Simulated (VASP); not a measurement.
Input:

```
CELL_PARAMETERS angstrom
      1.25644    -2.14357     0.00000
      1.25644     2.14357     0.00000
      0.00000     0.00000     7.64833
ATOMIC_POSITIONS crystal
  B  0.33333 0.66667 0.25000
  B  0.66667 0.33333 0.75000
  N  0.66667 0.33333 0.25000
  N  0.33333 0.66667 0.75000
```

Method: PBE GGA, VASP's PBE PAW potentials (set 64) (plane waves; VASP). Settings: 600 eV cut-off, 10×10×4 Γ-centred mesh, Gaussian smearing of 0.050 eV, potentials B N.

Without a dispersion term in the relaxation, distances and binding between the weakly bound layers, chains or molecules are unreliable, and so is what depends on them.

Question: Give the stress tensor in GPa (positive for a compressed cell).

Answer: 
```
 1.95   0.00   0.00
 0.00  12.04   0.00
 0.00   0.00   0.19
```
The pressure is its mean diagonal, 4.73 GPa.

The compound is BN in the hex structure. This cell was strained or had an atom moved on purpose.
